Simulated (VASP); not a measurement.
# SiSnCl2 in VASP: a series of runs

Runs on SiSnCl2. Level: PBE+D3(BJ). Tasks: single point.

All numbers are computed with VASP 6.6.1; they aren't measurements. Logs are shortened: lines on timing, memory, paths and dates and some standing lists are left out, and cuts for length are marked.

## 1. The structure

The cell holds a slab with vacuum, 4 atoms: a = 4.436 Å, b = 4.436 Å, c = 34.547 Å, α = 90.00°, β = 90.00°, γ = 120.00°.

The cell was built by a generator and needn't be a form met in nature.

## 2. Single point, PBE+D3(BJ)

Contents of INCAR:

```
SYSTEM = SiSnCl2
PREC = Accurate
ENCUT = 520
EDIFF = 1E-7
ISMEAR = 0
SIGMA = 0.02
LREAL = .FALSE.
LASPH = .TRUE.
NELM = 100
ALGO = Fast
ISIF = 2
LWAVE = .FALSE.
LCHARG = .FALSE.
LDIPOL = .TRUE.
IDIPOL = 3
DIPOL = 0.5 0.5 0.461
GGA = PE
IVDW = 12
NBANDS = 24
```

Contents of KPOINTS:

```
regular mesh
0
G
  9 9 1
  0 0 0
```

Contents of POSCAR:

```
SiSnCl2
1.0
    4.4360000000      0.0000000000      0.0000000000
   -2.2180000000      3.8416886912      0.0000000000
    0.0000000000      0.0000000000     34.5466666624
Si Sn Cl
1 1 2
Direct
    0.3333333333      0.6666666667      0.4730682839
    0.6666666667      0.3333333333      0.4525146948
    0.3333333333      0.6666666667      0.5304524193
    0.6666666667      0.3333333333      0.3880363637
```

Potentials or basis: VASP PAW PBE potentials, release 64 (Si, Sn_d, Cl).

Command:

```bash
> cat potpaw_PBE.64/Si/POTCAR potpaw_PBE.64/Sn_d/POTCAR potpaw_PBE.64/Cl/POTCAR > POTCAR
> mpirun -np 1 vasp_std > vasp.out
```

OUTCAR:

```text
SYSTEM = SiSnCl2
   PREC = Accurate
   ENCUT = 520
   EDIFF = 1E-7
   ISMEAR = 0
   LREAL = .FALSE.
   LASPH = .TRUE.
   NELM = 100
   ISIF = 2
   GGA = PE
   IVDW = 12
 IVDW          = 12

 ion  position               nearest neighbor table
   1  0.333  0.667  0.473-   3 1.98   2 2.66   2 2.66   2 2.66
   2  0.667  0.333  0.453-   4 2.23   1 2.66   1 2.66   1 2.66
   3  0.333  0.667  0.530-   1 1.98
   4  0.667  0.333  0.388-   2 2.23

  LATTYP: Found a hexagonal cell.
 ALAT       =     4.4360000000
 C/A-ratio  =     7.7877968130

  Lattice vectors:

 A1 = (   4.4360000000,   0.0000000000,   0.0000000000)
 A2 = (  -2.2180000000,   3.8416886912,   0.0000000000)
 A3 = (   0.0000000000,   0.0000000000,  34.5466666624)

Analysis of symmetry for initial positions (statically):
=====================================================================
 Subroutine PRICEL returns:
 Original cell was already a primitive cell.

 Routine SETGRP: Setting up the symmetry group for a
 hexagonal supercell.

 Subroutine GETGRP returns: Found  6 space group operations
 (whereof  6 operations were pure point group operations)
 out of a pool of 24 trial point group operations.

The static configuration has the point symmetry C_3v.

Analysis of symmetry for dynamics (positions and initial velocities):
=====================================================================
 Subroutine PRICEL returns:
 Original cell was already a primitive cell.

 Routine SETGRP: Setting up the symmetry group for a
 hexagonal supercell.

 Subroutine GETGRP returns: Found  6 space group operations
 (whereof  6 operations were pure point group operations)
 out of a pool of 24 trial point group operations.

The dynamic configuration has the point symmetry C_3v.

 Subroutine INISYM returns: Found  6 space group operations
 (whereof  6 operations are pure point group operations),
 and found     1 'primitive' translations

----------------------------------------------------------------------------------------

                                     Primitive cell

  volume of cell :     588.7350

  direct lattice vectors                    reciprocal lattice vectors
     4.436000000  0.000000000  0.000000000     0.225428314  0.130151098  0.000000000
    -2.218000000  3.841688691  0.000000000     0.000000000  0.260302195  0.000000000
     0.000000000  0.000000000 34.546666662     0.000000000  0.000000000  0.028946353

  length of vectors
     4.436000000  4.436000000 34.546666662     0.260302195  0.260302195  0.028946353

  position of ions in fractional coordinates (direct lattice)
     0.333333333  0.666666667  0.473068284
     0.666666667  0.333333333  0.452514695
     0.333333333  0.666666667  0.530452419
     0.666666667  0.333333333  0.388036364

  ion indices of the primitive-cell ions
   primitive index   ion index
                 1           1
                 2           2
                 3           3
                 4           4

----------------------------------------------------------------------------------------

 KPOINTS: regular mesh

Automatic generation of k-mesh.
 Grid dimensions read from file:
 generate k-points for:    9    9    1

 Generating k-lattice:

  Cartesian coordinates                     Fractional coordinates (reciprocal lattice)
     0.025047590  0.014461233  0.000000000     0.111111111  0.000000000  0.000000000
     0.000000000  0.028922466  0.000000000     0.000000000  0.111111111  0.000000000
     0.000000000  0.000000000  0.028946353     0.000000000  0.000000000  1.000000000

  Length of vectors
     0.028922466  0.028922466  0.028946353

  Shift w.r.t. Gamma in fractional coordinates (k-lattice)
     0.000000000  0.000000000  0.000000000

 Subroutine IBZKPT returns following result:
 ===========================================

 Found     12 irreducible k-points:

 Following reciprocal coordinates:
            Coordinates               Weight
  0.000000  0.000000  0.000000      1.000000
  0.111111  0.000000  0.000000      6.000000
  0.222222  0.000000  0.000000      6.000000
  0.333333  0.000000  0.000000      6.000000
  0.444444  0.000000  0.000000      6.000000
  0.111111  0.111111  0.000000      6.000000
  0.222222  0.111111  0.000000     12.000000
  0.333333  0.111111  0.000000     12.000000
  0.444444  0.111111  0.000000      6.000000
  0.222222  0.222222  0.000000      6.000000
  0.333333  0.222222  0.000000     12.000000
  0.333333  0.333333  0.000000      2.000000
   k-points           NKPTS =     12   k-points in BZ     NKDIM =     12   number of bands    NBANDS=     24
   number of dos      NEDOS =    301   number of ions     NIONS =      4
   total plane-waves  NPLWV = 349920
   dimension x,y,z NGX =    36 NGY =   36 NGZ =  270
   dimension x,y,z NGXF=    72 NGYF=   72 NGZF=  540
   ions per type =               1   1   2
   NGX,Y,Z   is equivalent  to a cutoff of  13.49, 13.49, 12.99 a.u.
   NGXF,Y,Z  is equivalent  to a cutoff of  26.98, 26.98, 25.99 a.u.
 SYSTEM =  SiSnCl2
   PREC   = accura    normal or accurate (medium, high low for compatibility)
   ISTART =      0    job   : 0-new  1-cont  2-samecut
   ICHARG =      2    charge: 1-file 2-atom 10-const
   ISPIN  =      1    spin polarized calculation?
   LNONCOLLINEAR =      F non collinear calculations
   LSORBIT =      F    spin-orbit coupling
   LASPH  =      T    aspherical Exc in radial PAW
   ENCUT  =  520.0 eV  38.22 Ry    6.18 a.u.   8.25  8.25 64.23*2*pi/ulx,y,z
   NELM   =    100;   NELMIN=  2; NELMDL= -5     # of ELM steps
   EDIFF  = 0.1E-06   stopping-criterion for ELM
   LREAL  =      F    real-space projection
   EDIFFG = 0.1E-05   stopping-criterion for IOM
   NSW    =      0    number of steps for IOM
   IBRION =     -1    ionic relax: 0-MD 1-quasi-New 2-CG
   NFREE  =      0    steps in history (QN), initial steepest desc. (CG)
   ISIF   =      2    stress and relaxation
   ISYM   =      2    0-nonsym 1-usesym 2-fastsym
   POTIM  = 0.5000    time-step for ionic-motion
   TEBEG  =    0.0;   TEEND  =   0.0 temperature during run
   PSTRESS=    0.0 pullay stress
   NELECT =      32.0000    total number of electrons
   NUPDOWN=      -1.0000    fix difference up-down
   EMIN   =  10.00;   EMAX   =-10.00  energy-range for DOS
   EFERMI =   0.00;   METHOD = LEGACY
   ISMEAR =     0;   SIGMA  =   0.02  broadening in eV -4-tet -1-fermi 0-gaus
   EFERMI_NEDOS =   21; number of points for ismear=-14 and -15
   IALGO  =     68    algorithm
   IMIX   =      4    mixing-type and parameters
     AMIX     =   0.40;   BMIX     =  1.00
     AMIX_MAG =   1.60;   BMIX_MAG =  1.00
  volume/ion in A,a.u.               =     147.18       993.24
  Fermi-wavevector in a.u.,A,eV,Ry     =   0.620133  1.171882  5.232324  0.384565
  Thomas-Fermi vector in A             =   1.679176
   LORBIT       =      0    0 simple, 1 ext, 2 COOP (PROOUT), +10 PAW based schemes
   GGA     = PE    functional components
   LHFCALC =     F    Hartree Fock is set to
   AEXX    =    0.0000 exact exchange contribution
   IVDW    =    12    specifies the selected vdW correction
   LEPSILON=     F    determine dielectric tensor
   LRPA    =     F    only Hartree local field effects (RPA)
 non-spin polarized calculation
 RMM-DIIS sequential band-by-band and
 Gauss-broadening in eV      SIGMA  =   0.02
  energy-cutoff  :      520.00
  volume of cell :      588.74
 maximum number of plane-waves:     15886
 NGX is ok and might be reduce to    36
   NGX = 17   NGY = 17   NGZ =129

 number of electron      32.0000003 magnetization

 dipolmoment           0.000000      0.000000     -0.099491 electrons x Angstroem

 Free energy of the ion-electron system (eV)
  ---------------------------------------------------
  ext. energy  EPLUGINS =         0.00000000
  ---------------------------------------------------
  free energy    TOTEN  =       -14.93551891 eV

  energy without entropy =      -14.93551891  energy(sigma->0) =      -14.93551891

 E-fermi :  -3.8511     XC(G=0):  -1.9017

 val. band max:       -3.9918391519   @ k =   0.0000   0.0000   0.0000
 cond. band min:      -3.6310567698   @ k =   0.0000   0.0000   0.0000
 fundamental gap:      0.3607823821
 Fermi energy:        -3.8510595191

 k-point     1 :       0.0000    0.0000    0.0000
  band No.  band energies     occupation
      1     -25.3464      2.00000
      2     -25.1280      2.00000
      3     -25.1280      2.00000
      4     -25.0943      2.00000
      5     -25.0943      2.00000
      6     -20.4362      2.00000
[... 16 lines left out ...]
     23       1.4675      0.00000
     24       1.8474      0.00000

 k-point     2 :       0.1111    0.0000    0.0000
  band No.  band energies     occupation
      1     -25.3456      2.00000
      2     -25.1288      2.00000
      3     -25.1279      2.00000
      4     -25.0945      2.00000
      5     -25.0930      2.00000
      6     -20.4281      2.00000
[... 16 lines left out ...]
     23       1.6383      0.00000
     24       1.9214      0.00000

 k-point     3 :       0.2222    0.0000    0.0000
  band No.  band energies     occupation
      1     -25.3436      2.00000
      2     -25.1308      2.00000
      3     -25.1278      2.00000
      4     -25.0950      2.00000
      5     -25.0898      2.00000
      6     -20.4075      2.00000
[... 16 lines left out ...]
     23       1.8198      0.00000
     24       2.1304      0.00000
[... 190 lines left out ...]
 k-point    11 :       0.3333    0.2222    0.0000
  band No.  band energies     occupation
      1     -25.3392      2.00000
      2     -25.1341      2.00000
      3     -25.1287      2.00000
      4     -25.0931      2.00000
      5     -25.0854      2.00000
      6     -20.3618      2.00000
[... 16 lines left out ...]
     23       3.3634      0.00000
     24       4.0039      0.00000

 k-point    12 :       0.3333    0.3333    0.0000
  band No.  band energies     occupation
      1     -25.3388      2.00000
      2     -25.1340      2.00000
      3     -25.1291      2.00000
      4     -25.0917      2.00000
      5     -25.0864      2.00000
      6     -20.3578      2.00000
[... 16 lines left out ...]
     23       3.4365      0.00000
     24       4.1886      0.00000

------------------------ aborting loop because EDIFF is reached ----------------------------------------

 vacuum level on the upper side and lower side of the slab       (xc-potential included)        -0.526         0.515

 Edisp (eV)   -0.59288

 E8    (eV) :    -0.2544

  FORCE on cell =-STRESS in cart. coord.  units (eV):
  Direction    XX          YY          ZZ          XY          YZ          ZX
  --------------------------------------------------------------------------------------
  -------------------------------------------------------------------------------------
  Total      -0.90017    -0.90017     9.52428     0.00000     0.00000     0.00000
  in kB      -2.44971    -2.44971    25.91928     0.00000     0.00000     0.00000
  external pressure =        7.01 kB  Pullay stress =        0.00 kB

 VOLUME and BASIS-vectors are now :
 -----------------------------------------------------------------------------
  energy-cutoff  :      520.00
  volume of cell :      588.74
      direct lattice vectors                 reciprocal lattice vectors
     4.436000000  0.000000000  0.000000000     0.225428314  0.130151098  0.000000000
    -2.218000000  3.841688691  0.000000000     0.000000000  0.260302195  0.000000000
     0.000000000  0.000000000 34.546666662     0.000000000  0.000000000  0.028946353

 POSITION                                       TOTAL-FORCE (eV/Angst)
 -----------------------------------------------------------------------------------
     -0.00000      2.56113     16.34293         0.000000     -0.000000     -1.878257
      2.21800      1.28056     15.63287         0.000000     -0.000000      1.807449
     -0.00000      2.56113     18.32536         0.000000     -0.000000      2.246040
      2.21800      1.28056     13.40536        -0.000000      0.000000     -2.175232
 -----------------------------------------------------------------------------------
    total drift:                                0.000000      0.000000     -0.000306

  FREE ENERGIE OF THE ION-ELECTRON SYSTEM (eV)
  ---------------------------------------------------
  free  energy   TOTEN  =       -15.5283963787 eV

  energy  without entropy=      -15.5283963787  energy(sigma->0) =      -15.52839638

 vacuum level on the upper side and lower side of the slab         1.121         2.177
```

Wall time 17 min (1 thread of Intel Xeon Platinum 8259CL at 2.50GHz (Skylake/Cascade Lake), shared host); peak memory 0.83 GiB.

Results:

| Property | Result |
| --- | --- |
| Free energy | -15.5284 eV |
| Largest force | 2.246 eV/Å |
| Band gap on the k mesh | 0.36 eV, direct |
| Dispersion energy per atom | -0.148 eV |

Forces in eV/Å, atoms in the order of the input:
```
Si   0.000  0.000 -1.878
Sn   0.000  0.000  1.807
Cl   0.000  0.000  2.246
Cl   0.000  0.000 -2.175
```

Caveat: spin-orbit coupling is left out, which moves the levels of the heavy elements. A hybrid or GW would open this gap; PBE tends to underestimate it.

## 3. Single point, PBE+D3(BJ)

This run uses another cell than the first one, of 125.00 Å³/atom, 0.849 times its volume.

Contents of INCAR:

```
SYSTEM = SiSnCl2
PREC = Accurate ; ENCUT = 520
EDIFF = 1E-6 ; ISMEAR = 0
SIGMA = 0.02 ; LREAL = .FALSE.
LASPH = .TRUE. ; NELM = 100
ALGO = Fast ; ISIF = 2
LWAVE = .FALSE. ; LCHARG = .FALSE.
LDIPOL = .TRUE. ; IDIPOL = 3
DIPOL = 0.5 0.5 0.461 ; GGA = PE
IVDW = 12 ; NBANDS = 24
```

KPOINTS is that of step 2.

Contents of POSCAR:

```
SiSnCl2
1.0
    4.0880000000      0.0000000000      0.0000000000
   -2.0440000000      3.5403118507      0.0000000000
    0.0000000000      0.0000000000     34.5466666624
Si Sn Cl
1 1 2
Direct
    0.3333333333      0.6666666667      0.4738269121
    0.6666666667      0.3333333333      0.4521453822
    0.3333333333      0.6666666667      0.5343601770
    0.6666666667      0.3333333333      0.3841286061
```

Potentials or basis: VASP PAW PBE potentials, release 64 (Si, Sn_d, Cl).

Command:

```bash
> cat potpaw_PBE.64/Si/POTCAR potpaw_PBE.64/Sn_d/POTCAR potpaw_PBE.64/Cl/POTCAR > POTCAR
> mpirun -np 1 vasp_std > vasp.out
```

OUTCAR:

```text
SYSTEM = SiSnCl2
   PREC = Accurate
   ENCUT = 520
   EDIFF = 1E-6
   ISMEAR = 0
   LREAL = .FALSE.
   LASPH = .TRUE.
   NELM = 100
   ISIF = 2
   GGA = PE
   IVDW = 12
 IVDW          = 12

 ion  position               nearest neighbor table
   1  0.333  0.667  0.474-   3 2.09   2 2.48   2 2.48   2 2.48
   2  0.667  0.333  0.452-   4 2.35   1 2.48   1 2.48   1 2.48
   3  0.333  0.667  0.534-   1 2.09
   4  0.667  0.333  0.384-   2 2.35

  LATTYP: Found a hexagonal cell.
 ALAT       =     4.0880000000
 C/A-ratio  =     8.4507501620

  Lattice vectors:

 A1 = (   4.0880000000,   0.0000000000,   0.0000000000)
 A2 = (  -2.0440000000,   3.5403118507,   0.0000000000)
 A3 = (   0.0000000000,   0.0000000000,  34.5466666624)

Analysis of symmetry for initial positions (statically):
=====================================================================
 Subroutine PRICEL returns:
 Original cell was already a primitive cell.

 Routine SETGRP: Setting up the symmetry group for a
 hexagonal supercell.

[... 162 lines left out ...]

 val. band max:       -3.9710230850   @ k =   0.0000   0.0000   0.0000
 cond. band min:      -2.9566274570   @ k =   0.0000   0.0000   0.0000
 fundamental gap:      1.0143956280
 Fermi energy:        -3.8226926445

 k-point     1 :       0.0000    0.0000    0.0000
  band No.  band energies     occupation
      1     -25.4049      2.00000
      2     -25.3012      2.00000
      3     -25.3012      2.00000
      4     -25.2451      2.00000
      5     -25.2451      2.00000
      6     -19.9699      2.00000
[... 313 lines left out ...]
     23       4.1520      0.00000
     24       4.9961      0.00000

------------------------ aborting loop because EDIFF is reached ----------------------------------------

 vacuum level on the upper side and lower side of the slab       (xc-potential included)        -0.518         0.509

 Edisp (eV)   -0.70381

 E8    (eV) :    -0.3043

  FORCE on cell =-STRESS in cart. coord.  units (eV):
  Direction    XX          YY          ZZ          XY          YZ          ZX
  --------------------------------------------------------------------------------------
  -------------------------------------------------------------------------------------
  Total       4.27515     4.27515     0.27358    -0.00000     0.00000    -0.00000
  in kB      13.69944    13.69944     0.87667    -0.00000     0.00000    -0.00000
  external pressure =        9.43 kB  Pullay stress =        0.00 kB

 VOLUME and BASIS-vectors are now :
 -----------------------------------------------------------------------------
  energy-cutoff  :      520.00
  volume of cell :      499.99
      direct lattice vectors                 reciprocal lattice vectors
     4.088000000  0.000000000  0.000000000     0.244618395  0.141230496  0.000000000
    -2.044000000  3.540311851  0.000000000     0.000000000  0.282460993  0.000000000
     0.000000000  0.000000000 34.546666662     0.000000000  0.000000000  0.028946353

 POSITION                                       TOTAL-FORCE (eV/Angst)
 -----------------------------------------------------------------------------------
     -0.00000      2.36021     16.36914        -0.000000     -0.000000      0.811410
      2.04400      1.18010     15.62012         0.000000     -0.000000     -0.817389
     -0.00000      2.36021     18.46036        -0.000000      0.000000     -0.057388
      2.04400      1.18010     13.27036         0.000000      0.000000      0.063366
 -----------------------------------------------------------------------------------
    total drift:                               -0.000000      0.000000     -0.004464

  FREE ENERGIE OF THE ION-ELECTRON SYSTEM (eV)
  ---------------------------------------------------
  free  energy   TOTEN  =       -15.5375661874 eV

  energy  without entropy=      -15.5375661874  energy(sigma->0) =      -15.53756619

 vacuum level on the upper side and lower side of the slab         1.435         2.478
```

OSZICAR:

```text
N       E                     dE             d eps       ncg     rms          rms(c)
DAV:   1     0.245607050274E+03    0.24561E+03   -0.11770E+04   672   0.972E+02
DAV:   2     0.244958055813E+02   -0.22111E+03   -0.21045E+03   808   0.209E+02
DAV:   3    -0.136410738248E+02   -0.38137E+02   -0.37505E+02   720   0.948E+01
DAV:   4    -0.152307431485E+02   -0.15897E+01   -0.15850E+01   712   0.253E+01
DAV:   5    -0.152798972934E+02   -0.49154E-01   -0.49145E-01   824   0.469E+00    0.872E+00
RMM:   6    -0.148909523188E+02    0.38894E+00   -0.46685E-01   775   0.364E+00    0.550E+00
RMM:   7    -0.148500946498E+02    0.40858E-01   -0.64662E-01   750   0.360E+00    0.108E+00
RMM:   8    -0.148324980194E+02    0.17597E-01   -0.86751E-02   798   0.217E+00    0.223E-01
RMM:   9    -0.148328465696E+02   -0.34855E-03   -0.16634E-02   912   0.984E-01    0.162E-01
RMM:  10    -0.148332459931E+02   -0.39942E-03   -0.39020E-03   995   0.431E-01    0.181E-01
RMM:  11    -0.148333820568E+02   -0.13606E-03   -0.71706E-04   961   0.163E-01    0.244E-01
RMM:  12    -0.148337284627E+02   -0.34641E-03   -0.16604E-03   838   0.209E-01    0.138E-01
RMM:  13    -0.148337156623E+02    0.12800E-04   -0.25813E-04   891   0.105E-01    0.109E-01
RMM:  14    -0.148337273540E+02   -0.11692E-04   -0.11255E-04   985   0.554E-02    0.129E-01
RMM:  15    -0.148337355622E+02   -0.82082E-05   -0.20726E-05   748   0.293E-02    0.945E-02
RMM:  16    -0.148337545566E+02   -0.18994E-04   -0.11744E-04   883   0.513E-02    0.162E-02
RMM:  17    -0.148337545442E+02    0.12398E-07   -0.85139E-06   862   0.175E-02
   1 F= -.15537566E+02 E0= -.15537566E+02  d E =-.360338E-27
```

Run time: 6.1 min. Hardware: 1 thread of Intel Xeon Platinum 8259CL at 2.50GHz (Skylake/Cascade Lake), shared host; peak memory 0.61 GiB.

Results:

```yaml
Free_energy: -15.5376 eV
Largest_force: 0.817 eV/Å
Band_gap_on_the_k_mesh: 1.01 eV, direct
Dispersion_energy_per_atom: -0.176 eV
```

Forces in eV/Å, atoms in the order of the input:
```
Si   0.000  0.000  0.811
Sn   0.000  0.000 -0.817
Cl   0.000  0.000 -0.057
Cl   0.000  0.000  0.063
```

Caveat: spin-orbit coupling is left out, which moves the levels of the heavy elements.
